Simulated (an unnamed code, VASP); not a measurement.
# Cross-check of Zr16HC between VASP and the unnamed code, part 2 of 2

Aim: how closely do two programs agree when they are given the same cell, functional and k mesh? The cell is taken from a series of runs on this material, whose earlier steps may have relaxed, scaled, displaced or heated it; both programs get it as it stands.

VASP 6.6.1 and the unnamed code.

So far: The structure; the unnamed code: single point, PBE.

### 3. VASP: single point, PBE

Level of this step: PBE; plane waves and PAW (H, C, Zr_sv) (VASP).

The same cell, functional, mesh and smearing now go to VASP, with its own data sets.

Lines of VASP's logs that name or quote its potential files are left out.

Input file INCAR:

```
SYSTEM = Zr16HC
PREC = Accurate
ENCUT = 520
EDIFF = 1E-06
NELM = 120
ISMEAR = -1
SIGMA = 0.05
LREAL = .FALSE.
ALGO = Normal
GGA = PE
NBANDS = 122
LASPH = .TRUE.
LORBIT = 11
LWAVE = .FALSE.
LCHARG = .FALSE.
ISIF = 2
LDIPOL = .TRUE.
IDIPOL = 3
DIPOL = 0.5 0.5 0.475
LVHAR = .TRUE.
GGA_COMPAT = .FALSE.
NELMDL = -8
KPAR = 4
```

Input file POSCAR:

```
Zr16HC
1.0
    6.4600000000      0.0000000000      0.0000000000
    3.2300000000      5.5945241084      0.0000000000
    0.0000000000      0.0000000000     25.3050000000
H C Zr
1 1 16
Direct
    0.2527027780      0.0000000000      0.7036158860
    0.2504871890      0.0000000000      0.6601462160
    0.0000000000      0.0000000000      0.6028452870
    0.5000000000      0.0000000000      0.6028452870
    0.0000000000      0.5000000000      0.6028452870
    0.5000000000      0.5000000000      0.6028452870
    0.8333333330      0.3333333330      0.5006915630
    0.3333333330      0.3333333330      0.5006915630
    0.8333333330      0.8333333330      0.5006915630
    0.3333333330      0.8333333330      0.5006915630
    0.0000000000      0.0000000000      0.3985378380
    0.5000000000      0.0000000000      0.3985378380
    0.0000000000      0.5000000000      0.3985378380
    0.5000000000      0.5000000000      0.3985378380
    0.8333333330      0.3333333330      0.2963841140
    0.3333333330      0.3333333330      0.2963841140
    0.8333333330      0.8333333330      0.2963841140
    0.3333333330      0.8333333330      0.2963841140
```

Input file KPOINTS:

```
Automatic mesh
0
Gamma
6 6 1
0 0 0
```

PAW data sets: H, C and Zr_sv (PBE family, release 64).

Run with:

```bash
> mpirun -np 4 vasp_std
```

Numbers of over 12 decimals in the logs are rounded to 6 here.

Log:

```text
[banner, memory and clock lines left out]
running    4 mpi-ranks, on    1 nodes
 distrk:  each k-point on    1 cores,    4 groups
 distr:  one band on    1 cores,    1 groups

 POSCAR found type information on POSCAR H C Zr
 POSCAR found :  3 types and      18 ions
|                                                                             |
|               ----> ADVICE to this user running VASP <----                  |
|                                                                             |
|     You have a (more or less) 'large supercell' and for larger cells it     |
|     might be more efficient to use real-space projection operators.         |
|     Therefore, try LREAL= Auto in the INCAR file.                           |
|     Mind: For very accurate calculation, you might also keep the            |
|     reciprocal projection scheme (i.e. LREAL=.FALSE.).                      |
|                                                                             |

 LDA part: xc-table for (Slater+PW92), standard interpolation
 POSCAR, INCAR and KPOINTS ok, starting setup
 FFT: planning ... GRIDC
 FFT: planning ... GRID_SOFT
 FFT: planning ... GRID
 WAVECAR not read
 entering main loop
       N       E                     dE             d eps       ncg     rms          rms(c)
DAV:   1     0.216049112616E+04    0.21605E+04   -0.99113E+04  5696   0.143E+03
DAV:   2     0.641239621156E+02   -0.20964E+04   -0.20487E+04  5678   0.443E+02
DAV:   3    -0.123295265701E+03   -0.18742E+03   -0.18223E+03  7576   0.949E+01
DAV:   4    -0.152469931167E+03   -0.29175E+02   -0.28836E+02  8808   0.350E+01
DAV:   5    -0.157400176170E+03   -0.49302E+01   -0.49225E+01  7560   0.101E+01
DAV:   6    -0.157513523435E+03   -0.11335E+00   -0.11307E+00  7608   0.225E+00
DAV:   7    -0.157522449591E+03   -0.89262E-02   -0.89162E-02  7584   0.476E-01
DAV:   8    -0.157522748186E+03   -0.29859E-03   -0.29815E-03  6576   0.764E-02    0.417E+01
DAV:   9    -0.208665400953E+03   -0.51143E+02   -0.25135E+02  6804   0.392E+01    0.340E+01
DAV:  10    -0.334697696297E+03   -0.12603E+03   -0.23956E+03  6962   0.418E+01    0.403E+01
DAV:  11    -0.164209385403E+03    0.17049E+03   -0.40617E+02  6828   0.315E+01    0.233E+01
DAV:  12    -0.147859312206E+03    0.16350E+02   -0.13617E+02  7136   0.166E+01    0.139E+01
DAV:  13    -0.141770222279E+03    0.60891E+01   -0.33425E+01  6928   0.825E+00    0.840E+00
DAV:  14    -0.142722738896E+03   -0.95252E+00   -0.11392E+01  6712   0.653E+00    0.710E+00
[...]
DAV:  33    -0.141628614032E+03   -0.29558E-04   -0.17115E-06  3792   0.415E-03    0.629E-03
DAV:  34    -0.141628640767E+03   -0.26735E-04   -0.17162E-06  3928   0.299E-03    0.423E-03
DAV:  35    -0.141628659165E+03   -0.18398E-04   -0.13942E-06  3664   0.246E-03    0.163E-03
DAV:  36    -0.141628674740E+03   -0.15575E-04   -0.99981E-07  3760   0.190E-03    0.759E-04
DAV:  37    -0.141628677916E+03   -0.31760E-05   -0.16605E-07  3088   0.109E-03    0.564E-04
DAV:  38    -0.141628679731E+03   -0.18153E-05   -0.12878E-07  3112   0.708E-04    0.519E-04
DAV:  39    -0.141628681721E+03   -0.19899E-05   -0.16105E-07  3168   0.714E-04    0.426E-04
DAV:  40    -0.141628682444E+03   -0.72280E-06   -0.61691E-08  2928   0.461E-04
   1 F= -.14162868E+03 E0= -.14152634E+03  d E =-.204691E+00
```

Parts of OUTCAR (step 3):

```text
ion  position               nearest neighbor table
   1  0.253  0.000  0.704-   2 1.10
   2  0.250  0.000  0.660-   1 1.10   4 2.17   3 2.17
   3  0.000  0.000  0.603-   2 2.17   7 3.19  10 3.19   9 3.19   5 3.23   5 3.23   6 3.23   6 3.23
                             4 3.23   4 3.23
   4  0.500  0.000  0.603-   2 2.17   8 3.19   9 3.19  10 3.19   6 3.23   5 3.23   6 3.23   5 3.23
                             3 3.23   3 3.23
   5  0.000  0.500  0.603-   9 3.19   8 3.19   7 3.19   3 3.23   3 3.23   4 3.23   4 3.23   6 3.23
                             6 3.23
   6  0.500  0.500  0.603-  10 3.19   7 3.19   8 3.19   4 3.23   3 3.23   4 3.23   3 3.23   5 3.23
                             5 3.23
   7  0.833  0.333  0.501-   3 3.19   6 3.19   5 3.19  11 3.19  14 3.19  13 3.19   9 3.23   9 3.23
                            10 3.23  10 3.23   8 3.23   8 3.23
   8  0.333  0.333  0.501-   4 3.19   5 3.19   6 3.19  12 3.19  13 3.19  14 3.19  10 3.23   9 3.23
                            10 3.23   9 3.23   7 3.23   7 3.23
   9  0.833  0.833  0.501-   5 3.19   4 3.19   3 3.19  13 3.19  12 3.19  11 3.19   7 3.23   7 3.23
                             8 3.23   8 3.23  10 3.23  10 3.23
  10  0.333  0.833  0.501-   6 3.19   3 3.19   4 3.19  14 3.19  11 3.19  12 3.19   8 3.23   7 3.23
                             8 3.23   7 3.23   9 3.23   9 3.23
  11  0.000  0.000  0.399-  15 3.19  18 3.19  17 3.19   7 3.19  10 3.19   9 3.19  13 3.23  13 3.23
                            14 3.23  14 3.23  12 3.23  12 3.23
  12  0.500  0.000  0.399-  16 3.19  17 3.19  18 3.19   8 3.19   9 3.19  10 3.19  14 3.23  13 3.23
                            14 3.23  13 3.23  11 3.23  11 3.23
  13  0.000  0.500  0.399-  17 3.19  16 3.19  15 3.19   9 3.19   8 3.19   7 3.19  11 3.23  11 3.23
                            12 3.23  12 3.23  14 3.23  14 3.23
  14  0.500  0.500  0.399-  18 3.19  15 3.19  16 3.19  10 3.19   7 3.19   8 3.19  12 3.23  11 3.23
                            12 3.23  11 3.23  13 3.23  13 3.23
  15  0.833  0.333  0.296-  11 3.19  14 3.19  13 3.19  17 3.23  17 3.23  18 3.23  18 3.23  16 3.23
                            16 3.23
  16  0.333  0.333  0.296-  12 3.19  13 3.19  14 3.19  18 3.23  17 3.23  18 3.23  17 3.23  15 3.23
                            15 3.23
  17  0.833  0.833  0.296-  13 3.19  12 3.19  11 3.19  15 3.23  15 3.23  16 3.23  16 3.23  18 3.23
                            18 3.23
  18  0.333  0.833  0.296-  14 3.19  11 3.19  12 3.19  16 3.23  15 3.23  16 3.23  15 3.23  17 3.23
                            17 3.23

  LATTYP: Found a hexagonal cell.
 ALAT       =     6.4600000000
 C/A-ratio  =     3.9171826626

 Subroutine GETGRP returns: Found  1 space group operations
 (whereof  1 operations were pure point group operations)

The static configuration has the point symmetry C_1 .

 Found     20 irreducible k-points:

   k-points           NKPTS =     20   k-points in BZ     NKDIM =     20   number of bands    NBANDS=    122

   dimension x,y,z NGX =    48 NGY =   48 NGZ =  192
   dimension x,y,z NGXF=    96 NGYF=   96 NGZF=  384

   ENCUT  =  520.0 eV  38.22 Ry    6.18 a.u.  12.01 12.01 47.05*2*pi/ulx,y,z

   NELECT =     197.0000    total number of electrons

 k-points in reciprocal lattice and weights: Automatic mesh
   0.00000000  0.00000000  0.00000000       0.028
   0.16666667  0.00000000  0.00000000       0.056
   0.16666667  0.16666667  0.00000000       0.056
   0.00000000  0.16666667  0.00000000       0.056
   0.33333333  0.00000000  0.00000000       0.056
   0.33333333  0.33333333  0.00000000       0.056
   0.00000000  0.33333333  0.00000000       0.056
   0.50000000 -0.00000000  0.00000000       0.028
   0.50000000  0.50000000  0.00000000       0.028
[...]
0.50000000 -0.33333333  0.00000000       0.056
  -0.33333333  0.33333333  0.00000000       0.056

 dipolmoment           0.000000      0.000000     -0.014129 electrons x Angstroem

 average (electrostatic) potential at core
       1 -36.3749       2 -52.3371       3 -82.1172       4 -82.1072       5 -82.6194
       6 -82.6071       7 -82.1479       8 -82.1484       9 -82.1332      10 -82.1239
      11 -82.1707      12 -82.1708      13 -82.1775      14 -82.1420      15 -82.5612
      16 -82.5612      17 -82.5564      18 -82.5563

 E-fermi :   1.3701

 k-point     1 :       0.0000    0.0000    0.0000
  band No.  band energies     occupation
    ...
     90       0.5231      2.00000
     91       0.5707      2.00000
     92       0.7201      2.00000
     93       0.9823      1.99914
     94       1.2856      1.68850
     95       1.4618      0.27539
     96       1.6371      0.00954
     97       1.6792      0.00412
     98       1.8103      0.00030
     99       1.9056      0.00004
    ...

 k-point     2 :       0.1667    0.0000    0.0000
  band No.  band energies     occupation
    ...
     90       0.5547      2.00000
     91       0.6301      2.00000
     92       0.7357      1.99999
     93       0.9731      1.99929
     94       1.2173      1.90999
     95       1.4412      0.38841
     96       1.5292      0.07965
     97       1.6323      0.01050
     98       1.6756      0.00443
     99       1.6963      0.00293
    ...

 k-point     3 :       0.1667    0.1667    0.0000
  band No.  band energies     occupation
    ...
     90       0.5544      2.00000
     91       0.6298      2.00000
     92       0.7366      1.99999
     93       0.9729      1.99929
     94       1.2174      1.90989
     95       1.4412      0.38881
     96       1.5293      0.07958
     97       1.6324      0.01047
     98       1.6757      0.00442
     99       1.6963      0.00293
    ...

  Total       -5.7835266     -8.0906553     -7.0086340     -0.0002812     -0.3049395     -0.0664064
  in kB      -10.1321431    -14.1739949    -12.2784050     -0.0004927     -0.5342225     -0.1163371
  external PRESSURE =     -12.1948476 kB  Pullay stress =       0.0000000 kB

  energy-cutoff  :      520.00
  volume of cell :      914.54
      direct lattice vectors                 reciprocal lattice vectors
     6.460000000  0.000000000  0.000000000     0.154798762 -0.089373107  0.000000000
     3.230000000  5.594524108  0.000000000     0.000000000  0.178746213  0.000000000
     0.000000000  0.000000000 25.305000000     0.000000000  0.000000000  0.039517882

 POSITION                                       TOTAL-FORCE (eV/Angst)
 -----------------------------------------------------------------------------------
      1.63246      0.00000     17.80500        -0.006217      0.004556      0.138969
      1.61815      0.00000     16.70500        -0.036013      0.002780     -0.906895
      0.00000      0.00000     15.25500         0.185379     -0.164439      0.109102
      3.23000      0.00000     15.25500        -0.144109     -0.168295      0.064882
      1.61500      2.79726     15.25500         0.000688     -0.535139     -0.229044
      4.84500      2.79726     15.25500         0.001044      0.751788     -0.147726
      6.46000      1.86484     12.67000        -0.003764      0.208692      0.475048
      3.23000      1.86484     12.67000         0.004030      0.209468      0.474268
      8.07500      4.66210     12.67000         0.000247     -0.090112      0.384483
      4.84500      4.66210     12.67000        -0.001270     -0.239226      0.254318
      0.00000      0.00000     10.08500        -0.014990      0.043996     -0.635798
      3.23000      0.00000     10.08500         0.015033      0.044305     -0.635720
      1.61500      2.79726     10.08500        -0.000015     -0.036767     -0.594450
      4.84500      2.79726     10.08500         0.000001     -0.026970     -0.672269
      6.46000      1.86484      7.50000         0.038343      0.005443      0.472557
      3.23000      1.86484      7.50000        -0.038459      0.005584      0.472857
      8.07500      4.66210      7.50000         0.000102     -0.029987      0.484319
      4.84500      4.66210      7.50000        -0.000029      0.014321      0.491101
 -----------------------------------------------------------------------------------
    total drift:                                0.000084     -0.000002     -0.000386

  FREE ENERGIE OF THE ION-ELECTRON SYSTEM (eV)
  ---------------------------------------------------
  free  energy   TOTEN  =      -141.6286824435 eV

  energy  without entropy=     -141.4239909999  energy(sigma->0) =     -141.52633672

 vacuum level on the upper side and lower side of the slab         5.499         5.570

 total charge
# of ion       s       p       d       tot
------------------------------------------
    1        0.610   0.048   0.000   0.658
    2        0.883   1.506   0.000   2.389
    3        2.231   5.968   1.640   9.838
    4        2.231   5.968   1.643   9.842
    5        2.229   5.937   1.590   9.755
    6        2.226   5.933   1.602   9.761
    7        2.232   5.962   1.618   9.811
    8        2.232   5.962   1.618   9.811
    9        2.234   5.956   1.634   9.825
   10        2.231   5.961   1.627   9.819
   11        2.231   5.960   1.619   9.811
   12        2.231   5.960   1.619   9.810
   13        2.231   5.959   1.622   9.812
   14        2.230   5.961   1.620   9.811
   15        2.237   5.930   1.607   9.774
   16        2.237   5.930   1.607   9.774
   17        2.237   5.930   1.607   9.774
   18        2.237   5.930   1.609   9.775
--------------------------------------------------
tot         37.210  96.759  25.882 159.852

[... 3 further parts left out ...]
```

This run has no spin polarisation. Its electron count is odd, so without a moment it is a metal by construction.

### 4. Side by side

Known differences besides the potentials themselves: the cutoff is 420 eV in the unnamed code and 520 eV in VASP. Total energies have different zeros and are not compared.

Both answers:

```tsv
quantity	unnamed code	VASP	difference
work function, lower of the two faces (eV)	4.13	4.13	0.00
work function, higher of the two faces (eV)	4.20	4.20	0.00
```

Forces on 10 of the 18 atoms, those with the largest forces and the largest differences (eV/Å; atoms numbered as in POSCAR):

```tsv
atom	unnamed code x, y, z	VASP x, y, z
H1	-0.007, 0.005, 0.116	-0.006, 0.005, 0.139
C2	-0.036, 0.004, -0.901	-0.036, 0.003, -0.907
Zr3	0.194, -0.166, 0.114	0.185, -0.164, 0.109
Zr4	-0.152, -0.169, 0.070	-0.144, -0.168, 0.065
Zr5	0.001, -0.534, -0.231	0.001, -0.535, -0.229
Zr6	0.001, 0.752, -0.150	0.001, 0.752, -0.148
Zr11	-0.015, 0.044, -0.634	-0.015, 0.044, -0.636
Zr12	0.015, 0.044, -0.634	0.015, 0.044, -0.636
Zr13	0.000, -0.037, -0.592	0.000, -0.037, -0.594
Zr14	0.000, -0.027, -0.670	0.000, -0.027, -0.672
```

The forces differ by 3.8 meV/Å r.m.s., which is 1.2 % of the r.m.s. force of 0.312 eV/Å (both taken over all components). Where the cell holds vacuum, a pressure given here is an average over it and none of the material.

### 5. Outcome

```
r.m.s. force difference (single point, PBE) : 1.2 % of the r.m.s. force
```

The r.m.s. force difference is 1.2 % of the r.m.s. force (single point, PBE), within the 3 % picked in this series as the mark of a large difference. Such differences can come from data sets, numerical settings and the points named under the comparisons, not from the functional's error against experiment.

[Lines on the potential files, build, host, timing and source positions are cut from VASP's logs without a mark.]

[Logs are printed without paths, hosts, clocks, repeated set-up lines and the standing remarks that a program may print on its own settings, such as how far it seeks lower states.]

[Hosts, paths, dates, database ids (printed as entryN), source tags and the programs' standing remarks are cut or masked in the printed files.]

[VASP runs that did not converge can be left out without a line of their own.]
